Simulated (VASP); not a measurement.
OSZICAR of a VASP run on Nb:

File OSZICAR:
```
       N       E                     dE             d eps       ncg     rms          rms(c)
DAV:   1    -0.964400315119E+02   -0.96440E+02   -0.17670E-03  1872   0.220E-01    0.997E-02
DAV:   2    -0.964415232836E+02   -0.14918E-02   -0.13373E-02  1840   0.629E-01    0.205E-01
DAV:   3    -0.964397296170E+02    0.17937E-02   -0.61986E-03  1824   0.441E-01    0.739E-02
DAV:   4    -0.964396116641E+02    0.11795E-03   -0.67601E-04  1808   0.117E-01    0.637E-03
DAV:   5    -0.964396227344E+02   -0.11070E-04   -0.45964E-05  1800   0.210E-02    0.279E-03
DAV:   6    -0.964396234387E+02   -0.70426E-06   -0.24921E-06  1104   0.666E-03
   1 F= -.96439623E+02 E0= -.96443199E+02  d E =0.107267E-01
```

Question: Which electronic solver shows in the log?

Answer: It is blocked Davidson (ALGO = Normal, or the opening steps of other solvers). The INCAR had ALGO = Normal.

Question: Can the final energy be trusted as converged?

Answer: The run converged. It stopped with EDIFF = 1E-6, NELM = 100 (PBE GGA, plane waves, VASP's PBE PAW potentials (set 64)).

The cell is a thin slab with vacuum, built from Nb (bcc): (111) face.
